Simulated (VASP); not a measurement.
Computed with PBEsol GGA, VASP's PBE PAW potentials (set 64) (plane waves; VASP).

The input files of a VASP run:

INCAR:
```
# general
SYSTEM  = PbTe
PREC    = Accurate
ENCUT   = 500
LREAL   = F
LASPH   = T

# electronic loop
EDIFF   = 1E-6
NELM    = 100
ALGO    = Normal
LMAXMIX = 4

# smearing
ISMEAR  = 0
SIGMA   = 0.05

# functional
GGA     = PS

# ions
IBRION  = 2
NSW     = 40
ISIF    = 3
EDIFFG  = -0.02
PSTRESS = 50

# output
LWAVE   = F
LCHARG  = F
```

File POSCAR:
```
PbTe
1.0
  0.0000000000   3.1252668048   3.1252668048
  3.1252668048   0.0000000000   3.1252668048
  3.1252668048   3.1252668048   0.0000000000
Pb Te
1 1
Cartesian
  0.0000000000   0.0000000000   0.0000000000
  3.1252668048   3.1252668048   3.1252668048
```

**KPOINTS**
```
Automatic
0
G
  7 7 7
0 0 0
```

POTCAR, in this order: Pb_d Te (PBE.64 set). Program: vasp_std.

Problem. Predict the energy per atom (σ→0), without the PV term.

Solution. 
```
Quantity                       Result
---------------------  --------------
energy per atom (σ→0)  -4.089 eV/atom
```

OSZICAR (with PSTRESS set, F and E0 in the last line include the PV term, so they are enthalpies per cell):
```
...
DAV:   6    -0.818314189762E+01    0.82139E-01   -0.18014E-01   782   0.418E+00    0.277E+00
DAV:   7    -0.817766648795E+01    0.54754E-02   -0.67030E-02   704   0.180E+00    0.877E-01
DAV:   8    -0.817732179027E+01    0.34470E-03   -0.84678E-03   686   0.109E+00    0.172E-01
DAV:   9    -0.817735749492E+01   -0.35705E-04   -0.63336E-04   726   0.323E-01    0.306E-02
DAV:  10    -0.817735146933E+01    0.60256E-05   -0.69048E-05   718   0.944E-02    0.167E-02
DAV:  11    -0.817735335000E+01   -0.18807E-05   -0.29663E-05   690   0.575E-02    0.216E-02
DAV:  12    -0.817735277407E+01    0.57592E-06   -0.26304E-06   554   0.139E-02
   1 F= -.62721083E+01 E0= -.62721083E+01  d E =-.627211E+01
```

The structure was generated: PbTe was put into the rock salt type (Fm-3m), its known phase at ambient pressure. It was relaxed first under an external pressure of 5 GPa.
